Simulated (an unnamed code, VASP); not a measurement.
**GaAs (honeycomb GaAs, 2 layers, AA' stacking) in two plane-wave programs**

Wanted: the spread between two codes on one cell, functional and k mesh. Of the first pair: The structure shown is the start of the unnamed-code relaxation below; VASP solves that cell, so the two are compared at the walk's first step.

Method: plane waves, with VASP 6.6.1 beside it; PBE with D3(BJ), in the unnamed code.

## Step 1: The starting structure

The cell holds 4 atoms: 2 As and 2 Ga. Its edges and angles: a = 4.050 Å, b = 4.050 Å, c = 21.460 Å, α = 90.0°, β = 90.0°, γ = 120.0°. Vacuum lies along c.

## Step 2: unnamed code: relaxation, PBE with D3(BJ)

The unnamed code runs on its default PAW (the set named soft_2) files.

The two programs are compared at the cell with which this relaxation starts, whose forces are those of its first step.

Input file input.yaml:

```yaml
crystal:
  lattice:
    - [4.05, 0.0, 0.0]
    - [-2.025, 3.5074028853, 0.0]
    - [0.0, 0.0, 21.46]
  atoms:
    - { symbol: As, position: [0.6666666667, 0.3333333333, 0.3960857409] }
    - { symbol: Ga, position: [0.3333333333, 0.6666666667, 0.4231127679] }
    - { symbol: As, position: [0.3333333333, 0.6666666667, 0.5768872321] }
    - { symbol: Ga, position: [0.6666666667, 0.3333333333, 0.6039142591] }
kpoints:
  mp_grid: { grid: [6, 6, 1] }
hamiltonian:
  xc: pbe
  dispersion: d3bj
scf:
  occupations: { method: fermi_dirac, width: 0.05 }
  convergence: { dr2_threshold: 1.0e-08 }
efield:
  axis: 3
  dipole_correction: true
  ramp_position: 0.97
  ramp_width: 0.04
relax:
  f_tol: 0.01
  cell: { fix: [c, alpha, beta] }
output:
  write_potential: true
  write_density: true
  volumetric_format: npy
```

Command:

```sh
$ dft run input.yaml --threads 4 --pin off --max-ram 8192MiB --backend cpu --events-out ev --progress --plain --runs-dir out
```

Numbers of over 12 decimals in the logs are rounded to 6 here.

The log of the run:

```text
Warning: relax.cell: scf.convergence.dr2_threshold = 1e-8 eV is looser than the 4e-10 eV advised for a relaxation that steers and ends on the stress (1e-10 eV for each atom of the cell: 4). What an SCF threshold leaves in a stress goes as its square root, and in the free energy as the threshold itself, and one threshold admits the most on a small cell: [figures from the program's tests cut] Set scf.convergence.dr2_threshold to 4e-10 eV or tighter. The threshold is an SCF's pass mark: one that does not reach it within its budget of iterations ends unconverged, or closes short of it on a stop that the run arms, and scf.convergence.dr2_threshold's page says what that costs each kind of run
Engine: dft, x86_64-unknown-linux-gnu
Pseudopotentials: kind: paw
Pseudopotential: As, paw, valence charge 15, recommended cutoff 420 eV (normal), As.paw
Pseudopotential: Ga, paw, valence charge 13, recommended cutoff 420 eV (normal), Ga.paw
Functional definition: PBE
  parameter kappa = 0.804
  parameter beta = 0.066725
  exchange = pbe_x(kappa = kappa, mu = beta*pi^2/3)
  correlation = pbe_c(beta = beta)
Crystal: 4 atoms, lattice volume = 304.839 Å³
Basis set: ecut = 420 eV, 5951 PW (Γ), exchange–correlation on 60×60×288 points (8 copies of the dense FFT grid, shifted against one another)
Bands: 34, of which v1, the nominal top of the filled ones, is band 28 counted from 1 (27 counted from 0)
Symmetry: 6 space group operations
Space group: P3m1 (ITA 156), of the structure as read, at distance tolerance 6.7e-5 Å
k-points: 7 of 36 (time reversal used)
Non-local potential: As, projectors of the file, l = 0: 2, l = 1: 2, l = 2: 3, l = 3: 1
Non-local potential: Ga, projectors of the file, l = 0: 2, l = 1: 2, l = 2: 3, l = 3: 1
PAW form: soft (Blöchl's): semilocal exchange-correlation on the pseudo side does not see the compensation charge
PAW one-centre angular grid: As, 590 points (default); XC on 64 Gauss nodes
PAW one-centre angular grid: Ga, 590 points (default); XC on 64 Gauss nodes
Initial density: superposition of atomic densities (neutral atoms: chi_scale 0, normalization atom), corrected by the library's trained network
Initial wavefunctions: pseudopotential atomic-orbital guess
Functional: x = pbe(κ = 0.804, μ = 0.219515), c = pbe(β = 0.066725)
SCF iter   1: F=—  HF=-17278.971062 eV  |F-HF|=—  |Δ(HF+E_count)|=         —  Δρ=2.53e-3  dr2=2.40e-1  ethr=1.77e-3  p=0.072 e·Å  D=4.27e-2 V/Å  ΔV_dip=-0.92 eV  dr2_dipole=9.97e-2  V_vac-E_F(+/−)=4.13/5.05 eV  ⟨swp⟩=6.9  Hψ=1003  notcnv=0
efield: sawtooth ramp at fractional position 0.9700 (set: `efield.ramp_position`, or a place that a band, a saddle search or an elastic batch's reference lends), width 0.0400; the density the first Hamiltonian is built on has a dipole p = 0.072 e·Å; the dipole correction subtracts the counter field D = 4.27e-2 V/Å, which shifts the + side's vacuum level by -0.92 eV against the − side's; the planar-averaged density in the ramp window peaks in size at 3.8e-5 e/Å³
preconditioner: auto → Resta (q_TF=auto, 2.057 Å⁻¹)  ε∞=1.8  [insulator: Δε(μ)=0.882 eV  Ē_g=13.890 eV  σ=0.050 eV  W_gap=1.00  n_scr=56 (ndim 8)  ℏωp=12.8 eV  f_vac=0.629  D(μ)=0.00/eV (n_scr^D=0)  ε∞_Penn≈1.8  vacuum switching on, ρ_ref=1.4e-2 e/Å³]
SCF iter   2: F=—  HF=-17279.042886 eV  |F-HF|=—  |Δ(HF+E_count)|=   7.18e-2  Δρ=5.98e-3  dr2=1.87e0  ethr=4.29e-4  p=0.243 e·Å  D=1.44e-1 V/Å  ΔV_dip=-3.09 eV  dr2_dipole=7.79e-1  V_vac-E_F(+/−)=2.92/6.01 eV  ⟨swp⟩=3.3  Hψ=394  notcnv=0  defer=6  recentre
preconditioner: auto → LDOS  [metal: Δε(μ)=0.111 eV  Ē_g=13.662 eV  σ=0.050 eV  W_gap=0.49  n_scr=56 (ndim 8)  ℏωp=12.8 eV  f_vac=0.629  D(μ)=2.43/eV (n_scr^D=8)  β→1.0]
SCF iter   3: F=—  HF=-17278.941689 eV  |F-HF|=—  |Δ(HF+E_count)|=   1.01e-1  Δρ=1.51e-3  dr2=1.03e-1  ethr=4.29e-4  p=0.104 e·Å  D=6.20e-2 V/Å  ΔV_dip=-1.33 eV  dr2_dipole=4.06e-2  V_vac-E_F(+/−)=3.94/5.27 eV  ⟨swp⟩=3.1  Hψ=384  notcnv=0  defer=3
SCF iter   4: F=—  HF=-17278.923754 eV  |F-HF|=—  |Δ(HF+E_count)|=   1.79e-2  Δρ=6.96e-4  dr2=1.01e-2  ethr=1.85e-4  p=0.138 e·Å  D=8.17e-2 V/Å  ΔV_dip=-1.75 eV  dr2_dipole=3.86e-3  V_vac-E_F(+/−)=3.75/5.51 eV  ⟨swp⟩=2.3  Hψ=330  notcnv=0  defer=7
SCF iter   5: F=—  HF=-17278.922356 eV  |F-HF|=—  |Δ(HF+E_count)|=   1.40e-3  Δρ=2.12e-4  dr2=9.39e-4  ethr=1.81e-5  p=0.154 e·Å  D=9.13e-2 V/Å  ΔV_dip=-1.96 eV  dr2_dipole=3.30e-4  V_vac-E_F(+/−)=3.64/5.60 eV  ⟨swp⟩=3.4  Hψ=391  notcnv=0  defer=7
[...]
eigensolver tolerance schedule: the retry pair's looser diagonalisation over-reported the residual by 728.86 of it (diagonalisation noise at 0.11 of the residual, at the tolerance the schedule requests for it); recorded, not acted on — ethr = c·dr2/N_el stays at c = 1.0e-1
preconditioner: auto → LDOS  [insulator: Δε(μ)=0.329 eV  Ē_g=13.916 eV  σ=0.050 eV  W_gap=0.53  n_scr=56 (ndim 8)  ℏωp=12.7 eV  f_vac=0.653  D(μ)=0.64/eV (n_scr^D=4)  ε∞_Penn≈1.8  β→1.0]
SCF iter   2: F=—  HF=-17279.036303 eV  |F-HF|=—  |Δ(HF+E_count)|=   1.64e-3  Δρ=3.15e-6  dr2=2.59e-7  ethr=5.78e-10  p=0.161 e·Å  D=9.55e-2 V/Å  ΔV_dip=-2.05 eV  dr2_dipole=1.18e-7  V_vac-E_F(+/−)=3.58/5.63 eV  ⟨swp⟩=3.3  Hψ=476  notcnv=0
SCF iter   3: F=—  HF=-17279.036303 eV  |F-HF|=—  |Δ(HF+E_count)|=   3.52e-8  Δρ=2.82e-6  dr2=1.17e-7  ethr=4.62e-10  p=0.161 e·Å  D=9.56e-2 V/Å  ΔV_dip=-2.05 eV  dr2_dipole=2.21e-8  V_vac-E_F(+/−)=3.58/5.63 eV  ⟨swp⟩=2.0  Hψ=363  notcnv=0
iter 4 met the thresholds in force, and the SCF goes on: an eigenvalue changes by 3.92 meV, over its tolerance of 3.16 meV (output.eigenvalues, Limitations)
SCF iter   4: F=-17279.036303 eV  HF=-17279.036301 eV  |F-HF|=1.78e-6  |Δ(HF+E_count)|=   1.80e-6  Δρ=8.49e-7  dr2=5.16e-9  ethr=1.79e-11  p=0.161 e·Å  D=9.56e-2 V/Å  ΔV_dip=-2.05 eV  dr2_dipole=1.40e-9  V_vac-E_F(+/−)=3.58/5.63 eV  ⟨swp⟩=10.0  Hψ=1679  notcnv=0
SCF iter   5: F=-17279.036303 eV  HF=-17279.036302 eV  |F-HF|=2.94e-7  |Δ(HF+E_count)|=   1.49e-6  Δρ=3.50e-7  dr2=1.61e-9  ethr=9.21e-12  p=0.161 e·Å  D=9.56e-2 V/Å  ΔV_dip=-2.05 eV  dr2_dipole=4.42e-11  V_vac-E_F(+/−)=3.58/5.63 eV  ⟨swp⟩=7.6  Hψ=1467  notcnv=0
SCF 10 converged in 5 iterations: F = -17279.036303 eV  dr2 = 1.61e-9
relax step  10: F+E_penalty+E_count = -17279.03630275 eV  Δ(F+E_penalty+E_count) = -5.813e-5 eV  max|allowed force component| = 3.619e-3 eV/Å  Δτ_max = 0.0000 Å  P = -0.003 GPa  Ω = 305.515 Å³  fix = [c, alpha, beta]  reactions: c -0.014 GPa  stress off target by 3.31e-3 GPa on what of the cell is left free  SCF on the basis re-selected at this cell (its energy is not comparable with the rows above)  (5 SCF iters)
basis re-selected at this cell: Δ(F+E_penalty+E_count) = -5.813e-5 eV, ΔP = +0.000 GPa vs the last step (what re-selecting the basis moved, of the pressure what is left beyond the Pulay correction that the steps carried, after the strain that the cell walked since its last selection, with what the two solves' SCF thresholds leave and, on support functions, any second-order correction that the steps lacked; it is no m [...]
WARN: The input density's exchange-correlation potential varies sharply where the density is thin. Do not read a vacuum level from v_tot or v_xc, or from such a field of the output density. On a cell that repeats whose density bears no net charge and no dipole along the vacuum's axis use v_es (v_loc + v_h of the components); under efield.dipole_correction with no amplitude use v_es + v_field, which holds any external [...]
SCF converged after 5 iterations
an eigenvalue changed by more than its tolerance at an iteration that met the thresholds in force, so the SCF went on 1 time: the last check found none over its tolerance
Free energy (F): -17279.036303 eV
Harris-Foulkes:  -17279.036302 eV  (|F-HF|=2.94e-7)
Internal energy: -17279.031449 eV  (E = F + TS)
E sigma→0 (E₀):  -17279.033876 eV
Entropy (-TS):   -0.004854 eV (-1.214 meV/atom)
Fermi energy:    -0.799476 eV
Dipole field:    D = 0.095548 V/Å  (p = 0.161321 e·Å, saw-weighted, corrected)
Work function:   Φ+ = 3.5804 eV   Φ− = 5.6309 eV
Levels:          The Fermi level and band energies are counted from a zero that moves with the ramp; work functions are not
--- Per-component energies (eV) ---
  E_band       = -1131.235347
  E_kinetic    = 435.170867
  E_local      = -44815.797497  (includes V_loc(G=0)·N_el)
  E_nonlocal   = -493.448573
  E_hartree    = 22185.318617
  E_xc         = -295.169728
  E_vxc        = -272.240742  (∫ρ·V_xc dr)
  E_paw        = -7645.776422  (= ΣΔE_a)
  E_vpaw       = -354.543171  (= ΣTr[D̂ρ^β])
  E_aug_tail   = -0.000237  (compensation charges beyond the density's cutoff)
  E_efield     = 0.007707  (sawtooth field / dipole correction)
  E_vefield    = -1.017579  (∫n·V_field dr)
  E_ewald      = 13351.494336
  E_disp       = -0.830519  (pairwise vdW)
  E_smearing   = -0.004854  (= −TS)
  E_closure    = -0.000000  (closes the sum)
  Σ components = -17279.036303   (vs F -17279.036303, Δ=0.00e0)
--- Forces (eV/Å), atoms counted from 1 ---
  atom   1  As     0.00000000     0.00000000     0.00353346
  atom   2  Ga     0.00000000    -0.00000000     0.00298472
  atom   3  As     0.00000000    -0.00000000    -0.00289549
  atom   4  Ga     0.00000000     0.00000000    -0.00361726
  max |Σ_I F_I| component: 5.43e-6 eV/Å
--- Stress (GPa, compression-positive) ---
        0.003311       0.000000       0.000000
        0.000000       0.003311       0.000000
        0.000000       0.000000      -0.014362
  P = ⅓ Tr σ = -0.0026 GPa (-0.026 kbar)
--- Band table (eV; the first three rows and the last of 7) ---
  k-point 0: bands = [... 24 lower, -2.5039, -2.5039, -0.9301, -0.8068, -0.8068, 0.3020, 1.5541, 2.6815, ... 2 higher]
  k-point 1: bands = [... 24 lower, -3.0450, -2.9549, -1.7046, -1.2454, 0.3301, 0.9685, 2.1882, 2.6706, ... 2 higher]
  k-point 2: bands = [... 24 lower, -3.7851, -3.6259, -1.8991, -1.2794, -0.1717, 0.6055, 1.8805, 3.3045, ... 2 higher]
  k-point 6: bands = [... 24 lower, -5.4888, -3.7664, -2.8801, -1.3923, 0.2717, 2.2729, 2.9236, 4.1057, ... 2 higher]
--- Relaxed structure (9 steps of the walk, 8 accepted, 1 SCFs on fresh bases) ---
  F+E_penalty+E_count = -17279.03630275 eV   max|allowed force component| = 3.619e-3 eV/Å   (the final SCF, on the basis selected at the relaxed cell)
  cell:  # Å, volume = 305.5146 Å³
    - [4.054486, 0.0, 0]
    - [-2.027243, 3.511288, 0]
    - [0, 0, 21.46]
  atoms:
    - { symbol: As, position: [0.666667, 0.333333, 0.405866] }
    - { symbol: Ga, position: [0.333333, 0.666667, 0.439344] }
    - { symbol: As, position: [0.333333, 0.666667, 0.566028] }
    - { symbol: Ga, position: [0.666667, 0.333333, 0.588762] }
```

It took 19 s on 4 threads of Intel Xeon Platinum 8259CL at 2.50GHz (Skylake/Cascade Lake), shared host; peak memory 0.67 GiB.

Reading the cycles: dr2 is the Hartree energy of the density residual (eV), the measure of convergence; HF is the Harris–Foulkes estimate of the energy, which meets the free energy F at convergence.

## Step 3: VASP: single point, PBE with D3(BJ), start cell, pair 1

The same cell, functional, mesh and smearing now go to VASP, with its own data sets.

Lines of VASP's logs that name or quote its potential files are left out.

Input file INCAR:

```
SYSTEM = GaAs
PREC = Accurate
ENCUT = 400
EDIFF = 1E-06
NELM = 120
ISMEAR = -1
SIGMA = 0.05
LREAL = .FALSE.
ALGO = Normal
GGA = PE
IVDW = 12
NBANDS = 24
LORBIT = 11
LWAVE = .FALSE.
LCHARG = .FALSE.
ISIF = 2
LDIPOL = .TRUE.
IDIPOL = 3
DIPOL = 0.5 0.5 0.5
LVHAR = .TRUE.
LASPH = .TRUE.
GGA_COMPAT = .FALSE.
NELMDL = -8
KPAR = 2
```

Input file POSCAR:

```
GaAs
1.0
    4.0500000000      0.0000000000      0.0000000000
   -2.0250000000      3.5074030000      0.0000000000
    0.0000000000      0.0000000000     21.4600000000
As Ga
2 2
Direct
    0.6666666191      0.3333332383      0.3960857409
    0.3333333809      0.6666667617      0.5768872321
    0.3333333809      0.6666667617      0.4231127679
    0.6666666191      0.3333332383      0.6039142591
```

Input file KPOINTS:

```
Automatic mesh
0
Gamma
6 6 1
0 0 0
```

Potentials, in the order of the species: As and Ga_d (PBE family, release 64).

Command:

```sh
$ mpirun -np 2 vasp_std
```

The log of the run:

```text
[banner, memory and clock lines left out]
running    2 mpi-ranks, on    1 nodes
 distrk:  each k-point on    1 cores,    2 groups
 distr:  one band on    1 cores,    1 groups

 POSCAR found type information on POSCAR AsGa
 POSCAR found :  2 types and       4 ions
 LDA part: xc-table for (Slater+PW92), standard interpolation
 POSCAR, INCAR and KPOINTS ok, starting setup
 FFT: planning ... GRIDC
 FFT: planning ... GRID_SOFT
 FFT: planning ... GRID
 WAVECAR not read
 entering main loop
       N       E                     dE             d eps       ncg     rms          rms(c)
DAV:   1     0.200298038126E+03    0.20030E+03   -0.14278E+04   368   0.113E+03
DAV:   2     0.440837450816E+01   -0.19589E+03   -0.19102E+03   400   0.272E+02
DAV:   3    -0.148364081558E+02   -0.19245E+02   -0.19151E+02   416   0.909E+01
DAV:   4    -0.156548127977E+02   -0.81840E+00   -0.81783E+00   456   0.198E+01
DAV:   5    -0.156664641654E+02   -0.11651E-01   -0.11650E-01   472   0.250E+00
DAV:   6    -0.156667332551E+02   -0.26909E-03   -0.26909E-03   504   0.357E-01
DAV:   7    -0.156667446726E+02   -0.11417E-04   -0.11417E-04   480   0.507E-02
DAV:   8    -0.156667448191E+02   -0.14647E-06   -0.14622E-06   344   0.752E-03    0.423E+00
DAV:   9    -0.150337298231E+02    0.63301E+00   -0.16637E+00   488   0.179E+01    0.245E+00
DAV:  10    -0.150061930339E+02    0.27537E-01   -0.77979E-01   448   0.480E+00    0.994E-01
DAV:  11    -0.150031579493E+02    0.30351E-02   -0.29125E-01   432   0.431E+00    0.413E-01
DAV:  12    -0.149896991936E+02    0.13459E-01   -0.85644E-02   464   0.198E+00    0.129E-01
DAV:  13    -0.149898728217E+02   -0.17363E-03   -0.54651E-03   440   0.545E-01    0.803E-02
DAV:  14    -0.149895115191E+02    0.36130E-03   -0.11528E-03   440   0.168E-01    0.363E-02
[...]
DAV:  19    -0.149899415535E+02   -0.79838E-04   -0.10359E-05   312   0.146E-02    0.298E-03
DAV:  20    -0.149899616701E+02   -0.20117E-04   -0.41612E-06   328   0.103E-02    0.176E-03
DAV:  21    -0.149899777351E+02   -0.16065E-04   -0.21315E-06   328   0.605E-03    0.102E-03
DAV:  22    -0.149899883584E+02   -0.10623E-04   -0.80009E-07   320   0.543E-03    0.598E-04
DAV:  23    -0.149899991336E+02   -0.10775E-04   -0.37646E-07   312   0.198E-03    0.356E-04
DAV:  24    -0.149900070671E+02   -0.79336E-05   -0.47316E-07   288   0.263E-03    0.234E-04
DAV:  25    -0.149900083703E+02   -0.13032E-05   -0.56098E-08   272   0.123E-03    0.867E-05
DAV:  26    -0.149900089210E+02   -0.55065E-06   -0.17631E-08   272   0.550E-04
   1 F= -.15748446E+02 E0= -.15746802E+02  d E =-.328710E-02
```

Parts of OUTCAR (step 3):

```text
ion  position               nearest neighbor table
   1  0.667  0.333  0.396-   3 2.41   3 2.41   3 2.41
   2  0.333  0.667  0.577-   4 2.41   4 2.41   4 2.41
   3  0.333  0.667  0.423-   1 2.41   1 2.41   1 2.41
   4  0.667  0.333  0.604-   2 2.41   2 2.41   2 2.41

  LATTYP: Found a hexagonal cell.
 ALAT       =     4.0500000000
 C/A-ratio  =     5.2987654321

 Subroutine GETGRP returns: Found  6 space group operations
 (whereof  6 operations were pure point group operations)

The static configuration has the point symmetry C_3v.

 Found      7 irreducible k-points:

   k-points           NKPTS =      7   k-points in BZ     NKDIM =      7   number of bands    NBANDS=     24

   dimension x,y,z NGX =    28 NGY =   28 NGZ =  140
   dimension x,y,z NGXF=    56 NGYF=   56 NGZF=  280

   ENCUT  =  400.0 eV  29.40 Ry    5.42 a.u.   6.60  6.60 35.00*2*pi/ulx,y,z

   NELECT =      36.0000    total number of electrons

 k-points in reciprocal lattice and weights: Automatic mesh
   0.00000000  0.00000000  0.00000000       0.028
   0.16666667  0.00000000  0.00000000       0.167
   0.33333333 -0.00000000  0.00000000       0.167
   0.50000000  0.00000000  0.00000000       0.083
   0.16666667  0.16666667  0.00000000       0.167
   0.33333333  0.16666667  0.00000000       0.333
   0.33333333  0.33333333  0.00000000       0.056

 dipolmoment           0.000000      0.000000     -0.150589 electrons x Angstroem

 average (electrostatic) potential at core
       1 -55.7080       2 -56.8789       3 -72.0639       4 -73.1620

 E-fermi :  -2.0773

 k-point     1 :       0.0000    0.0000    0.0000
  band No.  band energies     occupation
    ...
     14      -4.2522      2.00000
     15      -3.3832      2.00000
     16      -3.3831      2.00000
     17      -2.2414      1.92765
     18      -2.2414      1.92764
     19      -1.9879      0.28656
     20      -1.0699      0.00000
     21       0.2111      0.00000
     22       1.7369      0.00000
     23       1.7369      0.00000
    ...

 k-point     2 :       0.1667    0.0000    0.0000
  band No.  band energies     occupation
    ...
     14      -5.3620      2.00000
     15      -4.5188      2.00000
     16      -3.8329      2.00000
     17      -3.3470      2.00000
     18      -2.6929      1.99999
     19      -0.7100      0.00000
     20       0.0403      0.00000
     21       0.6758      0.00000
     22       1.6919      0.00000
     23       2.0465      0.00000
    ...

 k-point     3 :       0.3333   -0.0000    0.0000
  band No.  band energies     occupation
    ...
     14      -7.0348      2.00000
     15      -4.6455      2.00000
     16      -4.5009      2.00000
     17      -3.3630      2.00000
     18      -2.8334      2.00000
     19      -1.1372      0.00000
     20      -0.3117      0.00000
     21       0.3805      0.00000
     22       1.5710      0.00000
     23       2.4027      0.00000
    ...

 Edisp (eV)   -0.75844

  Total      -0.59133    -0.59133    -0.79703     0.00000    -0.00000    -0.00000
  in kB      -3.10790    -3.10790    -4.18905     0.00000    -0.00000    -0.00000
  external pressure =       -3.47 kB  Pullay stress =        0.00 kB

  energy-cutoff  :      400.00
  volume of cell :      304.84
      direct lattice vectors                 reciprocal lattice vectors
     4.050000000  0.000000000  0.000000000     0.246913580  0.142555617  0.000000000
    -2.025000000  3.507403000  0.000000000     0.000000000  0.285111235  0.000000000
     0.000000000  0.000000000 21.460000000     0.000000000  0.000000000  0.046598322

 POSITION                                       TOTAL-FORCE (eV/Angst)
 -----------------------------------------------------------------------------------
      2.02500      1.16913      8.50000        -0.000000      0.000000     -0.078220
      0.00000      2.33827     12.38000         0.000000      0.000000     -0.129615
      0.00000      2.33827      9.08000         0.000000      0.000000      0.285413
      2.02500      1.16913     12.96000        -0.000000     -0.000000     -0.077578
 -----------------------------------------------------------------------------------
    total drift:                                0.000000     -0.000003     -0.000367

  FREE ENERGIE OF THE ION-ELECTRON SYSTEM (eV)
  ---------------------------------------------------
  free  energy   TOTEN  =       -15.7484458583 eV

  energy  without entropy=      -15.7451587547  energy(sigma->0) =      -15.74680231

 vacuum level on the upper side and lower side of the slab         1.591         3.509

 total charge
# of ion       s       p       d       tot
------------------------------------------
    1        1.231   1.535   0.024   2.791
    2        1.237   1.526   0.026   2.789
    3        0.924   0.709   9.978  11.611
    4        0.935   0.701   9.974  11.610
--------------------------------------------------
tot          4.328   4.471  20.002  28.801

[... 3 further parts left out ...]
```

## Step 4: Differences

Known differences besides the potentials themselves: the data sets hold 56 valence electrons in the unnamed code (on its default PAW (the set named soft_2) files) and 36 in VASP; the cutoff is 420 eV in the unnamed code and 400 eV in VASP. Total energies have different zeros and are not compared.

Forces (eV/Å; atoms numbered as in POSCAR):

```tsv
atom	unnamed code x, y, z	VASP x, y, z
As1	0.000, 0.000, -0.064	0.000, 0.000, -0.078
As2	0.000, 0.000, -0.115	0.000, 0.000, -0.130
Ga3	0.000, 0.000, 0.271	0.000, 0.000, 0.285
Ga4	0.000, 0.000, -0.093	0.000, 0.000, -0.078
```

The forces differ by 8.4 meV/Å r.m.s., which is 8.7 % of the r.m.s. force of 0.096 eV/Å (both taken over all components). Where the cell holds vacuum, a pressure given here is an average over it and none of the material.

## Step 5: unnamed code: relaxation, PBE with D3(BJ)

This run makes the geometry at which the two programs are then compared.

The structure compared here is the end of the unnamed-code relaxation.

This is the run of step 2 again, met here at its other cell.

(Continued in part 2 of 2.)

[Lines on the potential files, build, host, timing and source positions are cut from VASP's logs without a mark.]

[Logs are printed without paths, hosts, clocks, repeated set-up lines and the standing remarks that a program may print on its own settings, such as how far it seeks lower states.]

[Hosts, paths, dates, database ids (printed as entryN), source tags and the programs' standing remarks are cut or masked in the printed files.]

[VASP runs that did not converge can be left out without a line of their own.]
